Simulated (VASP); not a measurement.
# BeS (R3m) in VASP: a series of runs

BeS is run at these levels: PBE; tasks: single point, relaxation of cell and atoms.

All numbers are computed with VASP 6.6.1; they aren't measurements. Logs are shortened: lines on timing, memory, paths and dates and some standing lists are left out, and cuts for length are marked.

## 1. The cell of the first run

It takes space group R3m (No. 160, trigonal). The conventional cell has a = 3.367 Å, b = 3.367 Å, c = 8.704 Å, α = 90.00°, β = 90.00°, γ = 120.00°. Be (site symmetry 3m) has 3 S at 1.97 Å within 2.6 Å. S (site symmetry 3m) has 3 Be at 1.97 Å within 2.6 Å.

## 2. Single point, PBE

Contents of INCAR:

```
PREC = Accurate ; ENCUT = 520
EDIFF = 1E-7 ; ISMEAR = 0
SIGMA = 0.1 ; LREAL = F
LASPH = T ; NELM = 80
ALGO = Normal ; ISIF = 2
LWAVE = F ; LCHARG = F
GGA = PE ; NBANDS = 11
```

Contents of KPOINTS:

```
regular mesh
0
Gamma
  6 6 6
```

Contents of POSCAR:

```
BeS
1.0
    1.6837174900      0.9720947500      2.9014479600
   -1.6837174900      0.9720947500      2.9014479600
    0.0000000000     -1.9441894900      2.9014479600
Be S
1 1
Direct
    0.9750013300      0.9750013300      0.9750013300
    0.2749986700      0.2749986700      0.2749986700
```

Potentials or basis: VASP PAW PBE potentials, release 64 (Be, S).

Run with:

```
$ cat potpaw_PBE.64/Be/POTCAR potpaw_PBE.64/S/POTCAR > POTCAR
$ mpirun -np 1 vasp_std > vasp.out
```

OUTCAR:

```text
PREC = Accurate
   ENCUT = 520
   EDIFF = 1E-7
   ISMEAR = 0
   LREAL = F
   LASPH = T
   NELM = 80
   ISIF = 2
   GGA = PE

 ion  position               nearest neighbor table
   1  0.975  0.975  0.975-   2 1.97   2 1.97   2 1.97
   2  0.275  0.275  0.275-   1 1.97   1 1.97   1 1.97

  LATTYP: Found a trigonal (rhomboedric) cell.
 ALAT       =     3.4926026189
 COS(alpha) =     0.5351957481

  Lattice vectors:

 A1 = (   1.6837174900,   0.9720947500,   2.9014479600)
 A2 = (  -1.6837174900,   0.9720947500,   2.9014479600)
 A3 = (   0.0000000000,  -1.9441894900,   2.9014479600)

Analysis of symmetry for initial positions (statically):
=====================================================================
 Subroutine PRICEL returns:
 Original cell was already a primitive cell.

 Routine SETGRP: Setting up the symmetry group for a
 trigonal (rhombohedral) supercell.

 Subroutine GETGRP returns: Found  6 space group operations
 (whereof  6 operations were pure point group operations)
 out of a pool of 12 trial point group operations.

The static configuration has the point symmetry C_3v.

Analysis of symmetry for dynamics (positions and initial velocities):
=====================================================================
 Subroutine PRICEL returns:
 Original cell was already a primitive cell.

 Routine SETGRP: Setting up the symmetry group for a
 trigonal (rhombohedral) supercell.

 Subroutine GETGRP returns: Found  6 space group operations
 (whereof  6 operations were pure point group operations)
 out of a pool of 12 trial point group operations.

The dynamic configuration has the point symmetry C_3v.

 Subroutine INISYM returns: Found  6 space group operations
 (whereof  6 operations are pure point group operations),
 and found     1 'primitive' translations

----------------------------------------------------------------------------------------

                                     Primitive cell

  volume of cell :      28.4934

  direct lattice vectors                    reciprocal lattice vectors
     1.683717490  0.972094750  2.901447960     0.296961933  0.171451052  0.114885167
    -1.683717490  0.972094750  2.901447960    -0.296961933  0.171451052  0.114885167
     0.000000000 -1.944189490  2.901447960     0.000000000 -0.342902103  0.114885167

  length of vectors
     3.492602619  3.492602619  3.492602617     0.361635803  0.361635803  0.361635803

  position of ions in fractional coordinates (direct lattice)
     0.975001330  0.975001330  0.975001330
     0.274998670  0.274998670  0.274998670

  ion indices of the primitive-cell ions
   primitive index   ion index
                 1           1
                 2           2

----------------------------------------------------------------------------------------

 KPOINTS: regular mesh

Automatic generation of k-mesh.
 Grid dimensions read from file:
 generate k-points for:    6    6    6

 Generating k-lattice:

  Cartesian coordinates                     Fractional coordinates (reciprocal lattice)
     0.049493655  0.028575175  0.019147528     0.166666667  0.000000000  0.000000000
    -0.049493655  0.028575175  0.019147528     0.000000000  0.166666667  0.000000000
     0.000000000 -0.057150351  0.019147528     0.000000000  0.000000000  0.166666667

  Length of vectors
     0.060272634  0.060272634  0.060272634

  Shift w.r.t. Gamma in fractional coordinates (k-lattice)
     0.000000000  0.000000000  0.000000000

 Subroutine IBZKPT returns following result:
 ===========================================

 Found     32 irreducible k-points:

 Following reciprocal coordinates:
            Coordinates               Weight
  0.000000  0.000000  0.000000      1.000000
  0.166667  0.000000  0.000000      6.000000
  0.333333 -0.000000  0.000000      6.000000
  0.500000 -0.000000 -0.000000      3.000000
  0.166667  0.166667  0.000000      6.000000
  0.333333  0.166667  0.000000     12.000000
[... 16 lines left out ...]
  0.500000  0.500000  0.166667      6.000000
 -0.333333  0.500000  0.166667     12.000000
 [... further k-points ...]
   k-points           NKPTS =     32   k-points in BZ     NKDIM =     32   number of bands    NBANDS=     11
   number of dos      NEDOS =    301   number of ions     NIONS =      2
   total plane-waves  NPLWV =  21952
   dimension x,y,z NGX =    28 NGY =   28 NGZ =   28
   dimension x,y,z NGXF=    56 NGYF=   56 NGZF=   56
   ions per type =               1   1
   NGX,Y,Z   is equivalent  to a cutoff of  13.33, 13.33, 13.33 a.u.
   NGXF,Y,Z  is equivalent  to a cutoff of  26.66, 26.66, 26.66 a.u.
 SYSTEM =  unknown system
   PREC   = accura    normal or accurate (medium, high low for compatibility)
   ISTART =      0    job   : 0-new  1-cont  2-samecut
   ICHARG =      2    charge: 1-file 2-atom 10-const
   ISPIN  =      1    spin polarized calculation?
   LNONCOLLINEAR =      F non collinear calculations
   LSORBIT =      F    spin-orbit coupling
   LASPH  =      T    aspherical Exc in radial PAW
   ENCUT  =  520.0 eV  38.22 Ry    6.18 a.u.   6.49  6.49  6.49*2*pi/ulx,y,z
   NELM   =     80;   NELMIN=  2; NELMDL= -5     # of ELM steps
   EDIFF  = 0.1E-06   stopping-criterion for ELM
   LREAL  =      F    real-space projection
   EDIFFG = 0.1E-05   stopping-criterion for IOM
   NSW    =      0    number of steps for IOM
   IBRION =     -1    ionic relax: 0-MD 1-quasi-New 2-CG
   NFREE  =      0    steps in history (QN), initial steepest desc. (CG)
   ISIF   =      2    stress and relaxation
   ISYM   =      2    0-nonsym 1-usesym 2-fastsym
   POTIM  = 0.5000    time-step for ionic-motion
   TEBEG  =    0.0;   TEEND  =   0.0 temperature during run
   PSTRESS=    0.0 pullay stress
   NELECT =       8.0000    total number of electrons
   NUPDOWN=      -1.0000    fix difference up-down
   EMIN   =  10.00;   EMAX   =-10.00  energy-range for DOS
   EFERMI =   0.00;   METHOD = LEGACY
   ISMEAR =     0;   SIGMA  =   0.10  broadening in eV -4-tet -1-fermi 0-gaus
   EFERMI_NEDOS =   21; number of points for ismear=-14 and -15
   IALGO  =     38    algorithm
   IMIX   =      4    mixing-type and parameters
     AMIX     =   0.40;   BMIX     =  1.00
     AMIX_MAG =   1.60;   BMIX_MAG =  1.00
  volume/ion in A,a.u.               =      14.25        96.14
  Fermi-wavevector in a.u.,A,eV,Ry     =   1.071989  2.025765 15.635268  1.149160
  Thomas-Fermi vector in A             =   2.207745
   LORBIT       =      0    0 simple, 1 ext, 2 COOP (PROOUT), +10 PAW based schemes
   GGA     = PE    functional components
   LHFCALC =     F    Hartree Fock is set to
   AEXX    =    0.0000 exact exchange contribution
   IVDW    =     0    specifies the selected vdW correction
   LEPSILON=     F    determine dielectric tensor
   LRPA    =     F    only Hartree local field effects (RPA)
 non-spin polarized calculation
 Gauss-broadening in eV      SIGMA  =   0.10
  energy-cutoff  :      520.00
  volume of cell :       28.49
 maximum number of plane-waves:       782
 NGX is ok and might be reduce to    28
   NGX = 13   NGY = 13   NGZ = 13

 number of electron       7.9999999 magnetization

 Free energy of the ion-electron system (eV)
  ---------------------------------------------------
  ext. energy  EPLUGINS =         0.00000000
  ---------------------------------------------------
  free energy    TOTEN  =        -9.58066380 eV

  energy without entropy =       -9.58066380  energy(sigma->0) =       -9.58066380

 E-fermi :   4.9622     XC(G=0):  -9.7016

 val. band max:        4.5303136793   @ k =   0.0000   0.0000   0.0000
 cond. band min:       7.0919573373   @ k =   0.5000   0.5000  -0.0000
 fundamental gap:      2.5616436580
 Fermi energy:         4.9622241511

 k-point     1 :       0.0000    0.0000    0.0000
  band No.  band energies     occupation
      1      -9.6014      2.00000
      2       3.4267      2.00000
      3       3.4267      2.00000
      4       4.5303      2.00000
      5       9.7244      0.00000
      6      10.2309      0.00000
      7      10.2309      0.00000
      8      10.9717      0.00000
      9      16.5965      0.00000
     10      17.1388      0.00000
     11      17.1388      0.00000

 k-point     2 :       0.1667    0.0000    0.0000
  band No.  band energies     occupation
      1      -9.2908      2.00000
      2       1.8457      2.00000
      3       3.0131      2.00000
      4       4.3729      2.00000
      5       9.5413      0.00000
      6      10.5530      0.00000
      7      11.3329      0.00000
      8      12.4328      0.00000
      9      15.2151      0.00000
     10      15.9263      0.00000
     11      18.4326      0.00000

 k-point     3 :       0.3333   -0.0000    0.0000
  band No.  band energies     occupation
      1      -8.5160      2.00000
      2      -0.6330      2.00000
      3       2.3793      2.00000
      4       4.1714      2.00000
      5       9.0338      0.00000
      6      10.4241      0.00000
      7      12.9767      0.00000
      8      14.6301      0.00000
      9      15.7491      0.00000
     10      16.2143      0.00000
     11      18.1442      0.00000

 k-point     4 :       0.5000   -0.0000   -0.0000
  band No.  band energies     occupation
      1      -7.9918      2.00000
      2      -1.8129      2.00000
      3       2.1212      2.00000
      4       4.1038      2.00000
      5       8.7542      0.00000
      6      10.1919      0.00000
      7      12.9505      0.00000
      8      15.2880      0.00000
      9      17.9067      0.00000
     10      18.0608      0.00000
     11      19.0854      0.00000
[... 239 lines left out ...]
 k-point    22 :      -0.1667    0.3333    0.1667
  band No.  band energies     occupation
      1      -7.9548      2.00000
      2      -0.6892      2.00000
      3       0.8047      2.00000
      4       3.0751      2.00000
      5       9.0132      0.00000
      6      10.9916      0.00000
      7      12.5662      0.00000
      8      15.2140      0.00000
      9      16.3215      0.00000
     10      19.0351      0.00000
     11      20.7082      0.00000

 k-point    23 :       0.5000    0.5000    0.1667
  band No.  band energies     occupation
      1      -7.7578      2.00000
      2      -0.3580      2.00000
      3       1.0336      2.00000
      4       1.5038      2.00000
      5       8.2705      0.00000
      6       9.8292      0.00000
      7      14.8191      0.00000
      8      15.7841      0.00000
      9      17.7651      0.00000
     10      19.5396      0.00000
     11      22.2756      0.00000

 k-point    24 :      -0.3333    0.5000    0.1667
  band No.  band energies     occupation
      1      -7.5044      2.00000
      2      -0.6900      2.00000
      3       0.4592      2.00000
      4       1.4984      2.00000
      5       8.9014      0.00000
      6      10.4734      0.00000
      7      14.2936      0.00000
      8      15.0154      0.00000
      9      18.5914      0.00000
     10      19.6267      0.00000
     11      21.2634      0.00000

 [... further k-points ...]
[... 5 lines left out ...]
  --------------------------------------------------------------------------------------
  -------------------------------------------------------------------------------------
  Total        2.3205772      2.3205772      0.5701893     -0.0000000      0.0000000      0.0000000
  in kB      130.4856509    130.4856510     32.0616419     -0.0000000      0.0000000      0.0000000
  external PRESSURE =      97.6776479 kB  Pullay stress =       0.0000000 kB

 VOLUME and BASIS-vectors are now :
 -----------------------------------------------------------------------------
  energy-cutoff  :      520.00
  volume of cell :       28.49
      direct lattice vectors                 reciprocal lattice vectors
     1.683717490  0.972094750  2.901447960     0.296961933  0.171451052  0.114885167
    -1.683717490  0.972094750  2.901447960    -0.296961933  0.171451052  0.114885167
     0.000000000 -1.944189490  2.901447960     0.000000000 -0.342902103  0.114885167

 POSITION                                       TOTAL-FORCE (eV/Angst)
 -----------------------------------------------------------------------------------
      0.00000      0.00000      8.48675         0.000000      0.000000      1.015515
      0.00000      0.00000      2.39368         0.000000     -0.000000     -1.015515
 -----------------------------------------------------------------------------------
    total drift:                                0.000000     -0.000000     -0.000092

  FREE ENERGIE OF THE ION-ELECTRON SYSTEM (eV)
  ---------------------------------------------------
  free  energy   TOTEN  =        -9.5806638001 eV

  energy  without entropy=       -9.5806638001  energy(sigma->0) =       -9.58066380
```

It took 6.7 s on 1 thread of AMD EPYC 9R45 (Zen 5), shared host; peak memory 0.12 GiB.

What came out:

| Property | Result |
| --- | --- |
| Free energy | -9.5807 eV |
| Pressure | 9.8 GPa |
| Largest force | 1.016 eV/Å |
| Band gap on the k mesh | 2.56 eV, indirect (least direct gap 4.65 eV) |

Forces in eV/Å, atoms in the order of the input:
```
Be   0.000  0.000  1.016
S    0.000  0.000 -1.016
```

Stress tensor (GPa, compression positive):
```
13.05  0.00  0.00
 0.00 13.05  0.00
 0.00  0.00  3.21
```

Caveat: forces of over 1 eV/Å act on the atoms, so gaps and moduli don't describe the material at rest.

## 3. Relaxation of cell and atoms, PBE

Contents of INCAR:

```
SYSTEM = BeS
PREC     = Accurate       ! precision mode
ENCUT    = 600            ! plane-wave cutoff, eV
EDIFF    = 1E-6           ! SCF threshold, eV
ISMEAR   = 0              ! smearing method
SIGMA    = 0.1            ! smearing width, eV
LREAL    = .FALSE.        ! projectors in reciprocal space
LASPH    = .TRUE.         ! aspherical terms in the spheres
NELM     = 80             ! most SCF steps
ALGO     = Normal         ! electronic algorithm
ISIF     = 3              ! what is computed and relaxed
LWAVE    = .FALSE.        ! write WAVECAR
LCHARG   = .FALSE.        ! write CHGCAR
GGA      = PE             ! functional
IBRION   = 2              ! ionic algorithm
NSW      = 90             ! ionic steps
EDIFFG   = -0.04          ! ionic threshold
```

Contents of KPOINTS:

```
Automatic mesh
0
G
  6 6 6
  0 0 0
```

POSCAR is that of step 2.

Potentials or basis: VASP PAW PBE potentials, release 64 (Be, S).

Run with:

```
$ cat potpaw_PBE.64/Be/POTCAR potpaw_PBE.64/S/POTCAR > POTCAR
$ mpirun -np 1 vasp_std > vasp.out
```

It took 36 s on 1 thread of AMD EPYC 9R45 (Zen 5), shared host; peak memory 0.12 GiB.

The run converged. Its results:

```yaml
Free_energy: -10.0109 eV
Relaxed_volume: 14.51 Å³/atom
Relaxed_cell: a = 3.451 Å, b = 3.451 Å, c = 3.451 Å, α = 59.93°, β = 59.93°, γ = 59.93°
Space_group_after_relaxing_to_0.05_Å: F-43m (No. 216)
Energy_gained_by_relaxing: 215.0 meV/atom
Ionic_steps: 12
Pressure_after_relaxing: 0.0 GPa
Largest_force_after_relaxing: 0.010 eV/Å
Band_gap_on_the_k_mesh: 3.14 eV, indirect (least direct gap 5.65 eV)
```

Forces on the atoms (eV/Å):
```
Be   0.000  0.000 -0.010
S    0.000  0.000  0.010
```

Stress tensor (GPa, compression positive):
```
 0.07  0.00  0.00
 0.00  0.07  0.00
 0.00  0.00 -0.16
```

Step by step:
```csv
step,energy change (eV),largest force (eV/Å),pressure (GPa),volume (Å³)
1,0.0000,1.0155,9.81,28.49
2,-0.1435,0.8325,-4.98,32.23
3,-0.1472,0.8606,-3.21,31.62
4,-0.2479,0.8651,-4.01,31.28
5,-0.3915,0.6362,-3.21,30.25
6,-0.3956,0.3351,-4.51,30.65
7,-0.4094,0.0123,-4.21,30.49
8,-0.4099,0.0724,-4.10,30.45
9,-0.4170,0.1838,3.61,27.98
10,-0.4288,0.1326,-0.09,29.03
11,-0.4298,0.0361,0.02,29.00
12,-0.4299,0.0103,-0.01,29.01
```

Final structure:
```yaml
crystal:
  lattice:
    - [1.72353, 0.99508, 2.81927]
    - [-1.72353, 0.99508, 2.81927]
    - [0.00000, -1.99016, 2.81927]
  atoms:
    - { symbol: Be, position: [0.00013, 0.00013, 0.00013] }
    - { symbol: S, position: [0.24987, 0.24987, 0.24987] }
```

Levels at points of the mesh, in eV from the valence-band top:
| k point | band 2 | band 3 | band 4 | band 5 | band 6 | band 7 |
| --- | --- | --- | --- | --- | --- | --- |
| (0.00, 0.00, 0.00) | -0.02 | 0.00 | 0.00 | 5.65 | 5.67 | 5.67 |
| (0.50, 0.00, 0.00) | -5.68 | -1.03 | -1.01 | 5.41 | 6.55 | 6.56 |
| (0.50, 0.50, 0.00) | -4.94 | -2.60 | -2.58 | 3.14 | 4.92 | 12.63 |
| (0.50, 0.50, 0.50) | -5.69 | -1.01 | -1.01 | 5.42 | 6.57 | 6.57 |

A k mesh can miss the band edges. PBE gaps usually lie below the measured ones, often by a third to a half.
